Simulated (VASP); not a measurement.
A convergence study with VASP on SrCl$_{2}$ (fluorite): a few settings are varied, all else stays as given below, so the limit is that of these other settings. The cell's lengths are 1 % over those of the tabulated start and one atom is moved, so it is off equilibrium.

```
CELL_PARAMETERS angstrom
      0.00000     3.52490     3.52490
      3.52490     0.00000     3.52490
      3.52490     3.52490     0.00000
ATOMIC_POSITIONS crystal
  Sr 0.00000 0.00000 0.00000
  Cl 0.25000 0.25000 0.25000
  Cl 0.74140 0.75860 0.75860
```

Level of theory: PBE GGA, VASP's PBE PAW potentials (set 64) (plane waves; VASP). The last row used: 900 eV cut-off, 4×4×4 Γ-centred mesh, Gaussian smearing of 0.050 eV, potentials Sr_sv Cl_h.

Gaps are read on the run's mesh, which can miss a band edge. Energies of different potentials or hybrids have different zeros.

| setting | E (eV/atom) | pressure (GPa) | largest force (eV/Å) | gap on the mesh (eV) | plane waves |
|---|---|---|---|---|---|
| ENCUT = 300, POTCAR Sr_sv Cl | (withheld) | (withheld) | 0.149 | (withheld) | 1056 |
| ENCUT = 400, POTCAR Sr_sv Cl | -4.2615 | -0.04 | 0.150 | 5.209 | 1639 |
| ENCUT = 520, POTCAR Sr_sv Cl | -4.2623 | -0.03 | 0.150 | 5.213 | 2397 |
| ENCUT = 700, POTCAR Sr_sv Cl | -4.2624 | 0.01 | 0.150 | 5.213 | 3708 |
| ENCUT = 900, POTCAR Sr_sv Cl | -4.2623 | 0.02 | 0.150 | 5.213 | 5410 |
| ENCUT = 300, POTCAR Sr_sv Cl_h | (withheld) | (withheld) | (withheld) | (withheld) | 1056 |
| ENCUT = 400, POTCAR Sr_sv Cl_h | -4.2610 | -0.62 | 0.149 | 5.206 | 1639 |
| ENCUT = 520, POTCAR Sr_sv Cl_h | -4.2627 | -0.05 | 0.151 | 5.212 | 2397 |
| ENCUT = 700, POTCAR Sr_sv Cl_h | -4.2629 | 0.01 | 0.150 | 5.212 | 3708 |
| ENCUT = 900, POTCAR Sr_sv Cl_h | -4.2628 | 0.01 | 0.150 | 5.212 | 5410 |

What belongs in the gaps?

- ENCUT = 300, POTCAR Sr_sv Cl_h, E (eV/atom): -4.2691
- ENCUT = 300, POTCAR Sr_sv Cl_h, pressure (GPa): -2.39
- ENCUT = 300, POTCAR Sr_sv Cl_h, largest force (eV/Å): 0.147
- ENCUT = 300, POTCAR Sr_sv Cl_h, gap on the mesh (eV): 5.192
- ENCUT = 300, POTCAR Sr_sv Cl, E (eV/atom): -4.2612
- ENCUT = 300, POTCAR Sr_sv Cl, pressure (GPa): -0.29
- ENCUT = 300, POTCAR Sr_sv Cl, gap on the mesh (eV): 5.208

Left out are rungs that failed or repeat a setting and relaxations that didn't move; long series are thinned to 24 rows.

The compound is SrCl2 in the fluorite structure. The cell was not relaxed at this level, it is distorted from the ideal structure.
